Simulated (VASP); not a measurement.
VASP runs on Ni3Fe (L1_2) share one base input (PBE GGA, plane waves, VASP's PBE PAW potentials (set 64)) and change the settings named in each case.

**INCAR**
```
! general
SYSTEM  = Ni3Fe
PREC    = Accurate
ENCUT   = 400
LREAL   = .FALSE.
LASPH   = .TRUE.

! electronic loop
EDIFF   = 1E-6
NELM    = 100
ALGO    = Normal
LMAXMIX = 4

! smearing
ISMEAR  = 1
SIGMA   = 0.1

! functional
GGA     = PE

! spin
ISPIN   = 2
MAGMOM  = 3.0 0.7 0.7 0.7

! ions
ISIF    = 2

! output
LWAVE   = .FALSE.
LCHARG  = .FALSE.
LORBIT  = 10
```

File POSCAR:
```
Ni3Fe
7.2303440
  0.4911923969   0.0000000000   0.0000000000
  0.0000000000   0.4857609818   0.0000000000
  0.0000000000   0.0000000000   0.5000000000
Fe Ni
1 3
Cart
  0.0000000000   0.0000000000   0.0000000000
  0.0000000000   0.2428804909   0.2500000000
  0.2455961985   0.0000000000   0.2500000000
  0.2536581393   0.2428804909   0.0000000000
```

**KPOINTS**
```
Automatic mesh
0
Gamma
8 8 8
0 0 0
```

POTCAR, in this order: Fe Ni (PBE.64 set). Program: vasp_std.

```tsv
change	E(σ→0) (eV/atom)	pressure (GPa)	largest force (eV/Å)	moment (μB)	−TS (eV)
base run	-6.2433	-2.53	0.434	4.85	-0.0011
IVDW = 13	-6.6610	___	___	4.85	-0.0011
IVDW = 11	-6.6029	-8.63	0.425	4.85	-0.0011
GGA removed, LMIXTAU = .TRUE., METAGGA = TPSS	-14.0289	-9.21	0.463	5.02	-0.0015
GGA = RE	-5.8472	1.56	0.454	4.89	-0.0012
GGA = 91	-6.2074	-2.68	0.420	4.72	-0.0008
GGA = PS	-6.8805	-11.71	0.395	4.84	-0.0013
```

### Question
Fill in the missing entries.

### Answer

- IVDW = 13, pressure (GPa): -8.10
- IVDW = 13, largest force (eV/Å): 0.433

Energies of different potentials or functionals have different zeros.  The base run's pressure lies -0.53 GPa from that at 700 eV (Pulay error).

Left out are runs that ran out of time, are held back, or changed the cell or the kind of run, fixed moments of cells without a moment, rows past the twelfth, gaps on odd meshes, pressures of charged cells and columns that move by less than the noise.

The compound is Ni3Fe in the L1_2 structure. The cell was not relaxed at this level, it is distorted from the ideal structure. The spin order is the one that the start imposed; others were not tried in this run.
